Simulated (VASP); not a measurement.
All values below come from r2SCAN meta-GGA, VASP's PBE PAW potentials (set 64) (plane waves; VASP 6.6.1).

A VASP calculation is set up with these files.

POSCAR:
```
O
1
    1.9694859388     0.0000000000     0.0000000000
    0.0000000000     1.9694859388    -0.0000000000
    0.0000000000    -0.0000000000     1.9694859388
O
1
Direct
  0.0000000000   0.0000000000   0.0000000000
```

### INCAR
```
# general
SYSTEM =O
PREC   =Accurate
ENCUT  =520
LREAL  =.FALSE.
LASPH  =.TRUE.

# electronic loop
EDIFF  =1E-6
NELM   =100
ALGO   =Normal
LMIXTAU=.TRUE.

# smearing
ISMEAR =1
SIGMA  =0.1

# functional
METAGGA=R2SCAN

# ions
IBRION =2
NSW    =60
ISIF   =3
EDIFFG =-0.01

# output
LWAVE  =.FALSE.
LCHARG =.FALSE.
```

**KPOINTS**
```
Regular mesh
0
gamma
 16 16 16
```

POTCAR, in this order: O (PBE.64 set). Program: vasp_std.

What VASP printed:

OSZICAR:
```
       N       E                     dE             d eps       ncg     rms          rms(c)
DAV:   1     0.874381613086E+00    0.87438E+00   -0.36833E+03  2583   0.841E+02
DAV:   2    -0.653296213247E+01   -0.74073E+01   -0.67353E+01  2800   0.896E+01
DAV:   3    -0.655423653610E+01   -0.21274E-01   -0.21093E-01  2723   0.540E+00
DAV:   4    -0.655424624901E+01   -0.97129E-05   -0.97132E-05  2765   0.122E-01
DAV:   5    -0.655424625508E+01   -0.60703E-08   -0.61131E-08  2723   0.240E-03    0.941E-01
DAV:   6    -0.364641161719E+01    0.29078E+01   -0.10085E+00  2310   0.979E+00    0.746E-01
DAV:   7    -0.384444488415E+01   -0.19803E+00   -0.86754E-02  2310   0.319E+00    0.326E-01
DAV:   8    -0.386518978005E+01   -0.20745E-01   -0.51280E-02  2331   0.256E+00    0.123E-01
DAV:   9    -0.383084074357E+01    0.34349E-01   -0.12797E-02  2310   0.145E+00    0.660E-02
DAV:  10    -0.386076467819E+01   -0.29924E-01   -0.56988E-03  2310   0.908E-01    0.208E-02
DAV:  11    -0.386074156998E+01    0.23108E-04   -0.10501E-04  2779   0.135E-01    0.359E-03
DAV:  12    -0.386074786007E+01   -0.62901E-05   -0.62166E-06  2618   0.326E-02    0.234E-03
DAV:  13    -0.386074671461E+01    0.11455E-05   -0.13062E-06  2338   0.130E-02    0.167E-03
DAV:  14    -0.386074767986E+01   -0.96525E-06   -0.28661E-07  1162   0.669E-03
   1 F= -.38607477E+01 E0= -.38605399E+01  d E =-.386075E+01
       N       E                     dE             d eps       ncg     rms          rms(c)
DAV:   1    -0.386081022927E+01   -0.63515E-04   -0.19213E-03  2310   0.488E-01    0.547E-02
DAV:   2    -0.386075479336E+01    0.55436E-04   -0.11547E-04  2324   0.103E-01    0.211E-02
DAV:   3    -0.386074733096E+01    0.74624E-05   -0.31040E-05  2317   0.698E-02    0.216E-03
DAV:   4    -0.386075207239E+01   -0.47414E-05   -0.47120E-06  2310   0.275E-02    0.115E-03
DAV:   5    -0.386075331504E+01   -0.12426E-05   -0.53826E-07  2317   0.855E-03    0.332E-04
DAV:   6    -0.386075325125E+01    0.63791E-07   -0.25920E-08  1176   0.222E-03
   2 F= -.38607533E+01 E0= -.38605424E+01  d E =-.557139E-05
```

**OUTCAR**
```
------------------------ aborting loop because EDIFF is reached ----------------------------------------
  FORCE on cell =-STRESS in cart. coord.  units (eV):
  Direction    XX          YY          ZZ          XY          YZ          ZX
  --------------------------------------------------------------------------------------
  Total       -0.0033037     -0.0033037     -0.0033037      0.0000000     -0.0000000      0.0000000
  in kB       -0.6918277     -0.6918277     -0.6918277      0.0000000     -0.0000000      0.0000000
  external PRESSURE =      -0.6918277 kB  Pullay stress =       0.0000000 kB
  volume of cell :        7.65
      direct lattice vectors                 reciprocal lattice vectors
     1.970468809 -0.000000000 -0.000000000     0.507493443  0.000000000 -0.000000000
    -0.000000000  1.970468809 -0.000000000     0.000000000  0.507493443  0.000000000
     0.000000000 -0.000000000  1.970468809     0.000000000  0.000000000  0.507493443
 POSITION                                       TOTAL-FORCE (eV/Angst)
 -----------------------------------------------------------------------------------
      0.00000      0.00000      0.00000        -0.000000      0.000000      0.000000
 -----------------------------------------------------------------------------------
    total drift:                               -0.000000     -0.000000      0.000000
  FREE ENERGIE OF THE ION-ELECTRON SYSTEM (eV)
  ---------------------------------------------------
  free  energy   TOTEN  =        -3.8607532512 eV

  energy  without entropy=       -3.8601207747  energy(sigma->0) =       -3.86054243

 reached required accuracy - stopping structural energy minimisation
```
(Selected blocks of OUTCAR.)

### CONTCAR
```
O
   1.00000000000000
     1.9704688085613546   -0.0000000000000000   -0.0000000000000000
    -0.0000000000000000    1.9704688085613546   -0.0000000000000000
     0.0000000000000000   -0.0000000000000000    1.9704688085613546
  O
     1
Direct
     0.0000000000000000    0.0000000000000000    0.0000000000000000
```

The structure was generated: O was put into the simple-cubic type (Pm-3m), which need not be its known phase. This run relaxes it without spin polarisation, so magnetic states, which matter for oxygen, weren't tried. Symmetry was kept, so distortions that lower it aren't found. The start is the result of an earlier pass.
